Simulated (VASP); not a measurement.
Level of theory: PBEsol GGA, VASP's PBE PAW potentials (set 64) (plane waves; VASP 6.6.1).

VASP input:

POSCAR:
```
SnTe
1
   -0.0000000000     3.5436923930     3.5436923930
    3.5436923930     0.0000000000     3.5436923930
    3.5436923930     3.5436923930     0.0000000000
Sn Te
1 1
Direct
  1.0000000000   1.0000000000   1.0000000000
  0.2500000000   0.2500000000   0.2500000000
```

### KPOINTS
```
k-points along high-symmetry lines
15
Line-mode
Reciprocal
  0.000000   0.000000   0.000000 ! GAMMA
 -0.500000  -0.500000   0.000000 ! X

 -0.500000  -0.500000   0.000000 ! X
 -0.375000  -0.375000   0.250000 ! U

 -0.375000   0.000000   0.375000 ! K
  0.000000   0.000000   0.000000 ! GAMMA

  0.000000   0.000000   0.000000 ! GAMMA
 -0.000000  -0.000000   0.500000 ! L

 -0.000000  -0.000000   0.500000 ! L
 -0.500000  -0.250000   0.250000 ! W

 -0.500000  -0.250000   0.250000 ! W
 -0.500000  -0.500000   0.000000 ! X
```

**INCAR**
```
# general
SYSTEM =SnTe
PREC   =Accurate
ENCUT  =400
LREAL  =.FALSE.
LASPH  =.TRUE.
ICHARG =11

# electronic loop
EDIFF  =1E-7
NELM   =100
ALGO   =Normal
LMAXMIX=4

# smearing
ISMEAR =0
SIGMA  =0.05

# functional
GGA    =PS

# output
LWAVE  =.FALSE.
LCHARG =.FALSE.
LORBIT =11
```

POTCAR, in this order: Sn_d Te (PBE.64 set). Program: vasp_std. Read from the step before: CHGCAR.

What VASP printed:

**OUTCAR**
```
 ion  position               nearest neighbor table
   1  0.000  0.000  0.000-   2 3.07   2 3.07   2 3.07   2 3.07
   2  0.250  0.250  0.250-   1 3.07   1 3.07   1 3.07   1 3.07
  LATTYP: Found a face centered cubic cell.
 ALAT       =     7.0873847860
 Subroutine PRICEL returns:
 Original cell was already a primitive cell.
 Subroutine GETGRP returns: Found 24 space group operations
The static configuration has the point symmetry T_d .
The dynamic configuration has the point symmetry T_d .
 Subroutine INISYM returns: Found 24 space group operations
   k-points           NKPTS =     90   k-points in BZ     NKDIM =     90   number of bands    NBANDS=     14
   number of dos      NEDOS =    301   number of ions     NIONS =      2
   total plane-waves  NPLWV =  46656
   dimension x,y,z NGX =    36 NGY =   36 NGZ =   36
   dimension x,y,z NGXF=    72 NGYF=   72 NGZF=   72
   ions per type =               1   1
   PREC   = accura    normal or accurate (medium, high low for compatibility)
   ISTART =      0    job   : 0-new  1-cont  2-samecut
   ICHARG =     11    charge: 1-file 2-atom 10-const
   ISPIN  =      1    spin polarized calculation?
   LNONCOLLINEAR =      F non collinear calculations
   LSORBIT =      F    spin-orbit coupling
   INIWAV =      1    electr: 0-lowe 1-rand  2-diag
   ENCUT  =  400.0 eV  29.40 Ry    5.42 a.u.   8.17  8.17  8.17*2*pi/ulx,y,z
   NELM   =    100;   NELMIN=  2; NELMDL= -5     # of ELM steps
   EDIFF  = 0.1E-06   stopping-criterion for ELM
   LREAL  =      F    real-space projection
   NLSPLINE    = F    spline interpolate recip. space projectors
   LMAXMIX     =    4 max onsite mixed and CHGCAR
   VOSKOWN=      0    Vosko Wilk Nusair interpolation
   EDIFFG = 0.1E-05   stopping-criterion for IOM
   NSW    =      0    number of steps for IOM
   NBLOCK =      1;   KBLOCK =      1    inner block; outer block
   IBRION =     -1    ionic relax: 0-MD 1-quasi-New 2-CG
   NFREE  =      0    steps in history (QN), initial steepest desc. (CG)
   ISIF   =      2    stress and relaxation
   ISYM   =      2    0-nonsym 1-usesym 2-fastsym
   TEIN   =    0.0    initial temperature
   TEBEG  =    0.0;   TEEND  =   0.0 temperature during run
   SMASS  =  -3.00    Nose mass-parameter (am)
   PSTRESS=    0.0 pullay stress
   NELECT =      20.0000    total number of electrons
   EFERMI =   0.00;   METHOD = LEGACY
   ISMEAR =     0;   SIGMA  =   0.05  broadening in eV -4-tet -1-fermi 0-gaus
   IALGO  =     38    algorithm
   LDIAG  =      T    sub-space diagonalisation (order eigenvalues)
   IMIX   =      4    mixing-type and parameters
     AMIX     =   0.40;   BMIX     =  1.00
     AMIX_MAG =   1.60;   BMIX_MAG =  1.00
     AMIN     =   0.10
   GGA     = PS    functional components
   VOSKOWN =     0    Vosko Wilk Nusair interpolation
   LHFCALC =     F    Hartree Fock is set to
   LHFONE  =     F    Hartree Fock one center treatment
   AEXX    =    0.0000 exact exchange contribution
   IVDW    =     0    specifies the selected vdW correction
   LEPSILON=     F    determine dielectric tensor
   LRPA    =     F    only Hartree local field effects (RPA)
  energy-cutoff  :      400.00
  volume of cell :       89.00
      direct lattice vectors                 reciprocal lattice vectors
     0.000000000  3.543692393  3.543692393    -0.141095768  0.141095768  0.141095768
     3.543692393  0.000000000  3.543692393     0.141095768 -0.141095768  0.141095768
     3.543692393  3.543692393  0.000000000     0.141095768  0.141095768 -0.141095768
 k-point     1 :   0.0000 0.0000 0.0000  plane waves:    1639
 k-point     2 :  -0.0357-0.0357 0.0000  plane waves:    1639
 k-point     3 :  -0.0714-0.0714 0.0000  plane waves:    1611
 k-point     4 :  -0.1071-0.1071 0.0000  plane waves:    1611
 k-point     5 :  -0.1429-0.1429 0.0000  plane waves:    1607
 k-point     6 :  -0.1786-0.1786 0.0000  plane waves:    1619
 k-point     7 :  -0.2143-0.2143 0.0000  plane waves:    1615
 k-point     8 :  -0.2500-0.2500 0.0000  plane waves:    1612
 k-point     9 :  -0.2857-0.2857 0.0000  plane waves:    1620
 k-point    10 :  -0.3214-0.3214 0.0000  plane waves:    1632
...
```

### OSZICAR
```
       N       E                     dE             d eps       ncg     rms          rms(c)
DAV:   1     0.109232709252E+03    0.10923E+03   -0.83971E+03  2520   0.122E+03
DAV:   2     0.179077702878E+01   -0.10744E+03   -0.10580E+03  2730   0.292E+02
DAV:   3    -0.706531295652E+01   -0.88561E+01   -0.87913E+01  3246   0.903E+01
DAV:   4    -0.730393968863E+01   -0.23863E+00   -0.23838E+00  2878   0.163E+01
DAV:   5    -0.731372207541E+01   -0.97824E-02   -0.97823E-02  3688   0.295E+00
DAV:   6    -0.731406120891E+01   -0.33913E-03   -0.33913E-03  3272   0.424E-01
DAV:   7    -0.731406483423E+01   -0.36253E-05   -0.36251E-05  3688   0.497E-02
DAV:   8    -0.731406489561E+01   -0.61385E-07   -0.61615E-07  2980   0.636E-03
   1 F= -.73140649E+01 E0= -.73122751E+01  d E =-.357951E-02
```

**OUTCAR**
```
 val. band max:        3.5181094386   @ k =  -0.4821  -0.4821   0.0357

 cond. band min:       3.5312834754   @ k =  -0.4286  -0.4286   0.0000



 k-point     1 :       0.0000    0.0000    0.0000
  band No.  band energies     occupation
      1     -18.1675      2.00000
      2     -18.1675      2.00000
      3     -18.1675      2.00000
      4     -18.1545      2.00000
      5     -18.1545      2.00000
      6      -8.3093      2.00000
      7      -1.5206      2.00000
      8       1.4773      2.00000
      9       1.4773      2.00000
     10       1.4773      2.00000
     11       4.4843      0.00000
     12       4.4843      0.00000
     13       4.4843      0.00000
     14       7.4968      0.00000

 k-point     2 :      -0.0357   -0.0357    0.0000
  band No.  band energies     occupation
      1     -18.1676      2.00000
      2     -18.1675      2.00000
      3     -18.1675      2.00000
      4     -18.1545      2.00000
      5     -18.1544      2.00000
      6      -8.3010      2.00000
      7      -1.5678      2.00000
      8       1.4506      2.00000
      9       1.4506      2.00000
     10       1.5241      2.00000
     11       4.4517      0.00000
     12       4.5257      0.00000
     13       4.5257      0.00000
     14       7.5610      0.00000

 k-point     3 :      -0.0714   -0.0714    0.0000
  band No.  band energies     occupation
      1     -18.1678      2.00000
      2     -18.1673      2.00000
      3     -18.1673      2.00000
      4     -18.1545      2.00000
      5     -18.1544      2.00000
      6      -8.2765      2.00000
      7      -1.6999      2.00000
      8       1.3751      2.00000
      9       1.3751      2.00000
     10       1.6538      2.00000
     11       4.3630      0.00000
     12       4.6449      0.00000
     13       4.6449      0.00000
     14       7.7439      0.00000

 k-point     4 :      -0.1071   -0.1071    0.0000
  band No.  band energies     occupation
      1     -18.1681      2.00000
...
```

This run gives a metal: bands overlap in energy and are partly filled, so the printed "val. band max" and "cond. band min" don't bound a gap.

The density is held fixed in this step, so its total energy and stress have no physical meaning. Unless said otherwise, spin-orbit coupling is left out, though it shifts the bands of the heavy elements here.

The structure was generated: SnTe was put into the zinc blende type (F-43m), which need not be its known phase. It was relaxed first, which changed the volume by +36 %.
